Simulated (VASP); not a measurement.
All values below come from PBE GGA, VASP's PBE PAW potentials (set 64) (plane waves; VASP).

A VASP calculation is set up with these files.

### INCAR
```
# general
SYSTEM =SrTe
PREC   =Accurate
ENCUT  =500
LREAL  =.False.
LASPH  =.True.

# electronic loop
EDIFF  =1E-6
NELM   =100
ALGO   =Normal
LMAXMIX=4

# smearing
ISMEAR =1
SIGMA  =0.1

# functional
GGA    =PE

# ions
IBRION =2
NSW    =40
ISIF   =3
EDIFFG =-0.02
PSTRESS=450

# output
LWAVE  =.False.
LCHARG =.False.
```

KPOINTS:
```
Automatic mesh
0
Gamma
11 11 11
0 0 0
```

File POSCAR:
```
SrTe
1
    0.0000000000     2.8464336877     2.8464336877
    2.8464336877     0.0000000000     2.8464336877
    2.8464336877     2.8464336877    -0.0000000000
Sr Te
1 1
Direct
  0.0000000000   0.0000000000   0.0000000000
  0.5000000000   0.5000000000   0.5000000000
```

POTCAR, in this order: Sr_sv Te (PBE.64 set). Program: vasp_std.

What VASP printed:

OSZICAR:
```
       N       E                     dE             d eps       ncg     rms          rms(c)
DAV:   1     0.752497224380E+02    0.75250E+02   -0.75336E+03  1344   0.120E+03
DAV:   2    -0.182130474093E+01   -0.77071E+02   -0.72487E+02  1648   0.221E+02
DAV:   3    -0.541877482491E+01   -0.35975E+01   -0.35548E+01  1800   0.434E+01
DAV:   4    -0.559343417981E+01   -0.17466E+00   -0.17454E+00  1952   0.891E+00
DAV:   5    -0.559623033679E+01   -0.27962E-02   -0.27960E-02  1780   0.113E+00    0.398E+01
DAV:   6    -0.552473962009E+01    0.71491E-01   -0.53140E-02  1584   0.193E+00    0.235E+01
DAV:   7    -0.550533419594E+01    0.19405E-01   -0.76201E-02  1852   0.252E+00    0.736E-01
DAV:   8    -0.550484395479E+01    0.49024E-03   -0.41229E-03  1608   0.432E-01    0.195E-01
DAV:   9    -0.550494171271E+01   -0.97758E-04   -0.26783E-04  1832   0.133E-01    0.510E-02
DAV:  10    -0.550495944757E+01   -0.17735E-04   -0.31129E-05  1696   0.430E-02    0.204E-02
DAV:  11    -0.550496520059E+01   -0.57530E-05   -0.44947E-06  1612   0.185E-02    0.520E-03
DAV:  12    -0.550496531207E+01   -0.11148E-06   -0.71494E-07   992   0.814E-03
   1 F= 0.74499667E+01 E0= 0.74499936E+01  d E =0.744997E+01
```

**OUTCAR**
```
------------------------ aborting loop because EDIFF is reached ----------------------------------------
  FORCE on cell =-STRESS in cart. coord.  units (eV):
  Direction    XX          YY          ZZ          XY          YZ          ZX
  --------------------------------------------------------------------------------------
  Total       12.9853629     12.9853629     12.9853629     -0.0000000     -0.0000000      0.0000000
  in kB      451.0570420    451.0570420    451.0570420     -0.0000000     -0.0000000      0.0000000
  external PRESSURE =       1.0570420 kB  Pullay stress =     450.0000000 kB
  volume of cell :       46.12
      direct lattice vectors                 reciprocal lattice vectors
     0.000000000  2.846433688  2.846433688    -0.175658404  0.175658404  0.175658404
     2.846433688  0.000000000  2.846433688     0.175658404 -0.175658404  0.175658404
     2.846433688  2.846433688  0.000000000     0.175658404  0.175658404 -0.175658404
 POSITION                                       TOTAL-FORCE (eV/Angst)
 -----------------------------------------------------------------------------------
      0.00000      0.00000      0.00000         0.000000      0.000000     -0.000000
      2.84643      2.84643      2.84643        -0.000000     -0.000000      0.000000
 -----------------------------------------------------------------------------------
    total drift:                               -0.000000      0.000000      0.000000
  FREE ENERGIE OF THE ION-ELECTRON SYSTEM (eV)
  ---------------------------------------------------
  free  energy   TOTEN  =        -5.5049653121 eV

  energy  without entropy=       -5.5048847822  energy(sigma->0) =       -5.50493847
  enthalpy is  TOTEN    =         7.4499667273 eV   P V=       12.9549320394

 reached required accuracy - stopping structural energy minimisation
```
(Selected blocks of OUTCAR.)

The compound is SrTe in the rock salt structure. It was relaxed first under an external pressure of 45 GPa.
